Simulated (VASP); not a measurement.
# Si31C32 (a cell with a defect) in VASP: a series of runs, part 2 of 3

VASP 6.6.1. Earlier steps stand in the parts before.

## 3. Single point, HSE06, collinear spin

The input, POSCAR:

```
Si31C32
1.0
    8.6579454700      0.0000000000      0.0000000000
    0.0000000000      0.0000000000     -8.6579454700
    0.0000000000      8.6579454700      0.0000000000
Si C
31 32
Direct
   -0.0004862858     -0.0004025350     -0.0008678458
   -0.0031186865      0.2486254613      0.2481605569
    0.2485370210     -0.0030334671      0.2481599866
    0.2485386468      0.2486315928     -0.0034968939
   -0.0007146074     -0.0006266554      0.5005175377
    0.0000074433      0.2494941378      0.7481366130
    0.2494001239      0.0000968884      0.7481331143
    0.2442104352      0.2443126360      0.4974209485
   -0.0007155987      0.5009881825     -0.0010980988
    0.0000035498      0.7486115952      0.2490180973
    0.2442102850      0.4979033167      0.2438385942
    0.2494009370      0.7486009579     -0.0003718844
    0.0002303836      0.5002307478      0.4997617332
    0.0023672755      0.7500849732      0.7496119353
    0.2568562797      0.4989702917      0.7449802723
    0.2568605937      0.7454511240      0.4985006320
    0.5009016775     -0.0006304987     -0.0011021925
    0.4978480221      0.2442739822      0.2438024354
    0.7485179359      0.0000855782      0.2490185444
    0.7485158013      0.2494932668     -0.0003811944
    0.5001426525      0.0003202768      0.4997624058
    0.4988883414      0.2569469336      0.7449741893
    0.7499879690      0.0024564159      0.7496046901
    0.7453582673      0.2569490133      0.4985041532
    0.5001365327      0.5002291415     -0.0001436519
    0.4988805941      0.7454485360      0.2564807990
    0.7453616340      0.4989719670      0.2564786423
    0.7499920943      0.7500835099      0.0019867783
    0.5050942183      0.7502309056      0.7497680706
    0.7501417252      0.5051860858      0.7497682733
    0.7501441226      0.7502405786      0.5047155806
    0.1231028298      0.1231894708      0.3712284596
    0.1231038052      0.3716982757      0.1227288942
    0.3716068693      0.1231929861      0.1227249316
    0.1240242243      0.1241109316      0.8726234306
    0.1283116159      0.3755825295      0.6209070114
    0.3754862723      0.1284082288      0.6209011814
    0.3750841156      0.3751675845      0.8749960802
    0.1283121026      0.6213798438      0.3751096950
    0.1240262451      0.8730894880      0.1236408271
    0.3754911062      0.6213732794      0.1279457218
    0.3750860930      0.8754705396      0.3747029841
    0.1285413548      0.6237737605      0.8717379992
    0.1285457656      0.8722115549      0.6233018529
    0.3959378171      0.6140498232      0.6135828358
    0.3755518524      0.8737860914      0.8733135265
    0.6212902981      0.1284011161      0.3751059037
    0.6212874596      0.3755850318      0.1279353044
    0.8729986384      0.1241106636      0.1236410028
    0.8753772469      0.3751678170      0.3747021863
    0.6236825769      0.1286315730      0.8717370664
    0.6139653966      0.3960383930      0.6135824289
    0.8721254093      0.1286335902      0.6233028290
    0.8736933661      0.3756457121      0.8733131216
    0.6139660956      0.6140528007      0.3955593545
    0.6236794084      0.8722066756      0.1281628190
    0.8721206392      0.6237727591      0.1281627865
    0.8736941295      0.8737860452      0.3751723905
    0.5358530666      0.5359458403      0.5354673165
    0.6260076784      0.6260973346      0.8769553541
    0.6260048753      0.8774117432      0.6256301714
    0.8773240127      0.6261018161      0.6256314247
    0.8749028638      0.8750001176      0.8745222719
```

The input, INCAR.step1:

```
SYSTEM = Si31C32
PREC = Accurate ; ENCUT = 520
EDIFF = 1E-5 ; ISMEAR = -1
SIGMA = 0.01 ; LREAL = Auto
LASPH = .TRUE. ; NELM = 150
ALGO = Normal ; ISIF = 2
LWAVE = .TRUE. ; ISPIN = 2
MAGMOM = 0 0 0 0 0 0 0 -0.02 0 0 -0.02 0 0 0 0 0 0 -0.02 0 0 0 0 0 0 0 0 0 0 0.01 0.01 0.01 0.02 0.02 0.02 0 0 0 0 0 0 0 0 0 0 0 0 0 0 0 0 0 0 0 0 0 0 0 0 0.17 0 0 0 0.01 ; LORBIT = 11
NUPDOWN = 1.0 ; NBANDS = 167
GGA = PE ; NELECT = 251.0
LUSENCCL = .FALSE.
```

The input, INCAR.step2:

```
SYSTEM = Si31C32
PREC = Accurate ; ENCUT = 520
EDIFF = 1E-6 ; ISMEAR = -1
SIGMA = 0.01 ; LREAL = Auto
LASPH = .TRUE. ; NELM = 150
ALGO = Normal ; ISIF = 2
LWAVE = .FALSE. ; LCHARG = .TRUE.
ISPIN = 2 ; MAGMOM = 0 0 0 0 0 0 0 -0.02 0 0 -0.02 0 0 0 0 0 0 -0.02 0 0 0 0 0 0 0 0 0 0 0.01 0.01 0.01 0.02 0.02 0.02 0 0 0 0 0 0 0 0 0 0 0 0 0 0 0 0 0 0 0 0 0 0 0 0 0.17 0 0 0 0.01
LORBIT = 11 ; NUPDOWN = 1.0
GGA = PE ; LHFCALC = .TRUE.
HFSCREEN = 0.2079 ; PRECFOCK = Fast
LELF = .TRUE. ; LVHAR = .TRUE.
NBANDS = 167 ; ISTART = 1
NELECT = 251.0 ; LUSENCCL = .FALSE.
```

The input, KPOINTS:

```
Automatic mesh
0
G
  1 1 1
  0 0 0
```

Potentials or basis: VASP PAW PBE potentials, release 64 (Si, C).

The run is started by

```bash
cat potpaw_PBE.64/Si/POTCAR potpaw_PBE.64/C/POTCAR > POTCAR
cp INCAR.step1 INCAR
mpirun -np 1 vasp_gam > vasp.out
cp INCAR.step2 INCAR
mpirun -np 1 vasp_gam > vasp.out
```

Run time: 10 min. Hardware: 1 × NVIDIA H100 80GB with 1 thread of Intel Xeon Platinum 8481C at 2.70GHz (Sapphire Rapids), shared host; peak memory 1.5 GiB.

Results (log left out):

- Free energy: -551.8106 eV
- Largest force: 0.043 eV/Å
- Net moment: 1.00 μB per cell
- Site moments: Si +0.00, -0.00, +0.01 (each value once); C +0.01, -0.00, +0.00, -0.01, +0.19 (each value once) μB
- Valence electrons inside the program's atomic spheres: Si 1.71, 1.69, 1.70, 1.67 (each value once); C 2.58, 2.56, 2.59, 2.50, 2.55, 2.35 (each value once)

Forces on the atoms (eV/Å):
```
Si   0.005  0.007 -0.006
Si   0.004  0.000  0.000
Si   0.001  0.001 -0.005
Si   0.000  0.004  0.001
Si   0.008  0.001 -0.008
Si   0.005  0.002  0.008
Si  -0.007  0.002 -0.005
Si  -0.014  0.012  0.014
Si   0.006  0.008  0.000
Si   0.005 -0.005  0.001
Si  -0.014 -0.012 -0.010
Si  -0.006  0.006 -0.002
Si   0.002  0.001  0.002
Si  -0.002 -0.002  0.003
Si  -0.007  0.005  0.005
Si  -0.006 -0.004 -0.003
Si  -0.001  0.008 -0.006
Si   0.009 -0.011  0.012
Si   0.000 -0.006 -0.006
Si   0.003  0.007  0.007
Si  -0.003  0.001 -0.002
Si  -0.007  0.005  0.007
Si  -0.002 -0.002  0.002
Si   0.005 -0.005  0.006
Si  -0.002  0.004  0.002
Si  -0.004 -0.005 -0.005
Si   0.005 -0.005  0.004
Si  -0.002 -0.002  0.001
Si   0.004  0.006 -0.008
Si   0.009  0.006 -0.005
Si   0.008  0.003 -0.005
C   -0.004 -0.016  0.005
C   -0.003 -0.003  0.015
C   -0.014 -0.002  0.005
C   -0.001 -0.008 -0.001
C    0.000 -0.008 -0.012
C    0.014 -0.008  0.000
C    0.004  0.002 -0.007
C    0.000  0.012  0.006
C   -0.005 -0.001  0.006
C    0.008 -0.002  0.010
C    0.003 -0.001 -0.007
C    0.007 -0.006 -0.002
C    0.003  0.004  0.007
C   -0.029  0.020 -0.022
C    0.002 -0.008  0.007
C   -0.007  0.014 -0.001
C   -0.009 -0.001 -0.008
C   -0.007 -0.001  0.005
C    0.007 -0.002 -0.006
C    0.003 -0.008 -0.006
C    0.021  0.020  0.031
C   -0.009  0.003 -0.005
C   -0.004 -0.009 -0.003
C    0.022 -0.028 -0.023
C    0.000  0.004  0.005
C   -0.005  0.005  0.000
C   -0.005 -0.001  0.006
C   -0.001  0.000  0.002
C    0.002  0.002 -0.004
C    0.000  0.000 -0.005
C    0.005  0.001  0.000
C   -0.001 -0.005  0.001
```

Caveat: the k points lie up to 0.73 Å⁻¹ apart; the cell carries a net charge on a neutralising background, which shifts energy and pressure; the PAW data sets were made with another functional, which shifts forces and pressure a little; the total moment is fixed, so each spin has its own Fermi level.

## 4. Single point, HSE06, collinear spin

The input, POSCAR:

```
Si31C32
1.0
    8.6579454700      0.0000000000      0.0000000000
    0.0000000000      0.0000000000     -8.6579454700
    0.0000000000      8.6579454700      0.0000000000
Si C
31 32
Direct
   -0.0001105496     -0.0000164957     -0.0004883079
   -0.0021680826      0.2494407203      0.2489687862
    0.2493552464     -0.0020845077      0.2489722616
    0.2493547586      0.2494421852     -0.0025568851
   -0.0016100619     -0.0015099609      0.5011841319
   -0.0015098634      0.2493723847      0.7499832383
    0.2492766935     -0.0014128828      0.7499858888
    0.2368383696      0.2369036945      0.5109814709
   -0.0016097645      0.5016543439     -0.0019799333
   -0.0015086953      0.7504521491      0.2489037913
    0.2368384147      0.5114481660      0.2364345016
    0.2492764495      0.7504569412     -0.0018836564
    0.0002187532      0.5004525125      0.4999818113
    0.0019324934      0.7498839447      0.7494144506
    0.2565013620      0.4988189204      0.7453952990
    0.2565000678      0.7458654489      0.4983484128
    0.5015668100     -0.0015183534     -0.0019882507
    0.5113605776      0.2368968512      0.2364269098
    0.7503621756     -0.0014065778      0.2489019282
    0.7503628159      0.2493709169     -0.0018779515
    0.5003615894      0.0003035570      0.4999762275
    0.4987348823      0.2565831872      0.7453928251
    0.7498011635      0.0020183241      0.7494242092
    0.7457760268      0.2565868087      0.4983436592
    0.5003634253      0.5004476123     -0.0001686699
    0.4987372065      0.7458619266      0.2561116222
    0.7457750168      0.4988147205      0.2561165145
    0.7497999259      0.7498919688      0.0015478099
    0.5047361265      0.7500061187      0.7495335638
    0.7499080841      0.5048222077      0.7495285907
    0.7499073649      0.7499983046      0.5043519538
    0.1228211538      0.1229064736      0.3718408849
    0.1228208611      0.3723113456      0.1224332411
    0.3722118694      0.1229087303      0.1224377412
    0.1244005173      0.1244961058      0.8735915717
    0.1244429463      0.3761819531      0.6252962531
    0.3761082737      0.1245205193      0.6253055790
    0.3752299897      0.3753135966      0.8754190964
    0.1244428003      0.6257658088      0.3757123980
    0.1243999110      0.8740631600      0.1240257317
    0.3761068235      0.6257753550      0.1240478659
    0.3752293964      0.8758881641      0.3748415713
    0.1282816684      0.6242922055      0.8716541996
    0.1282803452      0.8721235384      0.6238223723
    0.3955824243      0.6128378453      0.6123665361
    0.3756681636      0.8734422527      0.8729726167
    0.6256758962      0.1245408820      0.3757205936
    0.6256767477      0.3761882606      0.1240692200
    0.8739680561      0.1245010725      0.1240305653
    0.8758073159      0.3753136738      0.3748419575
    0.6242048995      0.1283719983      0.8716599435
    0.6127507301      0.3956687813      0.6123651952
    0.8720270884      0.1283697986      0.6238253998
    0.8733394189      0.3757640014      0.8729755523
    0.6127505204      0.6128354891      0.3952010874
    0.6242058500      0.8721304662      0.1279012190
    0.8720285195      0.6242958262      0.1278996342
    0.8733391898      0.8734450807      0.3752945924
    0.5362225994      0.5363215072      0.5358536589
    0.6257402477      0.6258335216      0.8761824249
    0.6257410886      0.8766569136      0.6253622650
    0.8765649657      0.6258287394      0.6253584514
    0.8749815218      0.8750684330      0.8746003813
```

The input, INCAR.step1:

```
SYSTEM = Si31C32
PREC     = Accurate       ! precision mode
ENCUT    = 520            ! plane-wave cutoff, eV
EDIFF    = 1E-5           ! SCF threshold, eV
ISMEAR   = -1             ! smearing method
SIGMA    = 0.01           ! smearing width, eV
LREAL    = Auto         
LASPH    = .True.         ! aspherical terms in the spheres
NELM     = 150            ! most SCF steps
ALGO     = Normal         ! electronic algorithm
ISIF     = 2              ! what is computed and relaxed
LWAVE    = .True.         ! write WAVECAR
LCHARG   = .False.        ! write CHGCAR
ISPIN    = 2              ! spin polarisation
MAGMOM   = 0 0 0 0 0 0 0 -0.01 0 0 -0.01 0 0 0 0 0 0 0.04 0 0 0 0 0 0 0 0 0 0 0 0 0 0.02 0.02 0.03 0 0.01 0 0.01 0.01 0 0 0.01 0 0 0 0 0.01 0.01 0 0.01 0 0 0 0.01 0 0 0 0.01 -0.04 0 0 0 0.01 ! initial moments
LORBIT   = 11             ! projections on sites
NUPDOWN  = 1.0            ! fixed moment
GGA      = PE             ! functional
NELECT   = 251.0        
NBANDS   = 167            ! bands
LUSENCCL = .False.
```

The input, INCAR.step2:

```
SYSTEM = Si31C32
PREC     = Accurate       ! precision mode
ENCUT    = 520            ! plane-wave cutoff, eV
EDIFF    = 1E-6           ! SCF threshold, eV
ISMEAR   = -1             ! smearing method
SIGMA    = 0.01           ! smearing width, eV
LREAL    = Auto         
LASPH    = .True.         ! aspherical terms in the spheres
NELM     = 150            ! most SCF steps
ALGO     = Normal         ! electronic algorithm
ISIF     = 2              ! what is computed and relaxed
LWAVE    = .False.        ! write WAVECAR
LCHARG   = .False.        ! write CHGCAR
ISPIN    = 2              ! spin polarisation
MAGMOM   = 0 0 0 0 0 0 0 -0.01 0 0 -0.01 0 0 0 0 0 0 0.04 0 0 0 0 0 0 0 0 0 0 0 0 0 0.02 0.02 0.03 0 0.01 0 0.01 0.01 0 0 0.01 0 0 0 0 0.01 0.01 0 0.01 0 0 0 0.01 0 0 0 0.01 -0.04 0 0 0 0.01 ! initial moments
LORBIT   = 11             ! projections on sites
NUPDOWN  = 1.0            ! fixed moment
GGA      = PE             ! functional
LHFCALC  = .True.         ! exact exchange
HFSCREEN = 0.2079         ! screening, 1/A
PRECFOCK = Fast         
ISTART   = 1            
NELECT   = 251.0        
NBANDS   = 167            ! bands
LUSENCCL = .False.
```

The input, KPOINTS:

```
regular mesh
0
Gamma
  1 1 1
  0 0 0
```

The run is started by

```bash
cat potpaw_PBE.64/Si/POTCAR potpaw_PBE.64/C/POTCAR > POTCAR
cp INCAR.step1 INCAR
mpirun -np 1 vasp_gam > vasp.out
cp INCAR.step2 INCAR
mpirun -np 1 vasp_gam > vasp.out
```

It took 11 min on 1 × NVIDIA H100 80GB with 1 thread of Intel Xeon Platinum 8481C at 2.70GHz (Sapphire Rapids), shared host; peak memory 1.5 GiB.

The run converged. Its results:

```yaml
Free_energy: -551.5021 eV
Largest_force: 1.081 eV/Å
Net_moment: 1.00 μB per cell
Site_moments: Si +0.00, -0.00, +0.01 (each value once); C +0.01, -0.00, +0.00, -0.01, +0.17 (each value once) μB
Valence_electrons_inside_the_program's_atomic_spheres: Si 1.71, 1.69, 1.70 (each value once); C 2.57, 2.58, 2.59, 2.56, 2.49, 2.36 (each value once)
```

Forces on the atoms (eV/Å):
```
Si   0.010  0.012 -0.012
Si   0.033 -0.049  0.049
Si  -0.052 -0.050 -0.033
Si  -0.052  0.033  0.050
Si   0.077 -0.102 -0.076
Si   0.000  0.053  0.100
Si  -0.100  0.051  0.001
Si   0.329 -0.972 -0.333
Si   0.077  0.076  0.102
Si   0.000 -0.100 -0.053
Si   0.329  0.333  0.972
Si  -0.100 -0.001 -0.051
Si  -0.140  0.025 -0.025
Si  -0.022 -0.016  0.016
Si  -0.002  0.052 -0.112
Si  -0.002  0.112 -0.052
Si  -0.103  0.078 -0.078
Si  -0.972  0.334 -0.334
Si   0.051 -0.100  0.001
Si   0.051 -0.001  0.100
Si   0.026  0.027  0.139
Si   0.112  0.053  0.000
Si  -0.018 -0.017  0.022
Si   0.052  0.114  0.000
Si   0.026 -0.139 -0.027
Si   0.112  0.000 -0.053
Si   0.052  0.000 -0.114
Si  -0.018 -0.022  0.017
Si   0.029 -0.108  0.108
Si  -0.108 -0.108 -0.031
Si  -0.108  0.031  0.108
C   -0.027  0.315  0.029
C   -0.027 -0.029 -0.315
C    0.317 -0.031  0.031
C   -0.003 -0.018  0.001
C    0.290 -0.216  0.107
C   -0.109 -0.218 -0.292
C    0.017 -0.023 -0.017
C    0.290 -0.107  0.216
C   -0.003 -0.001  0.018
C   -0.109  0.292  0.218
C    0.017  0.017  0.023
C    0.038 -0.021 -0.023
C    0.038  0.023  0.021
C   -0.112  0.149 -0.149
C    0.032 -0.029  0.029
C   -0.217 -0.110 -0.288
C   -0.217  0.288  0.110
C   -0.016 -0.004  0.004
C   -0.028  0.016 -0.016
C    0.023 -0.022 -0.037
C    0.147  0.149  0.111
C   -0.020  0.023 -0.038
C   -0.026 -0.030 -0.031
C    0.147 -0.111 -0.149
C    0.023  0.037  0.022
C   -0.020  0.038 -0.023
C   -0.026  0.031  0.030
C   -0.124 -0.128  0.128
C    0.039  0.053 -0.037
C    0.039  0.037 -0.053
C    0.054  0.037 -0.037
C    0.000 -0.003  0.003
```

Caveat: the k points lie up to 0.73 Å⁻¹ apart; the cell carries a net charge on a neutralising background, which shifts energy and pressure; the PAW data sets were made with another functional, which shifts forces and pressure a little; the total moment is fixed, so each spin has its own Fermi level.

(Part 2 of 3 ends here.)
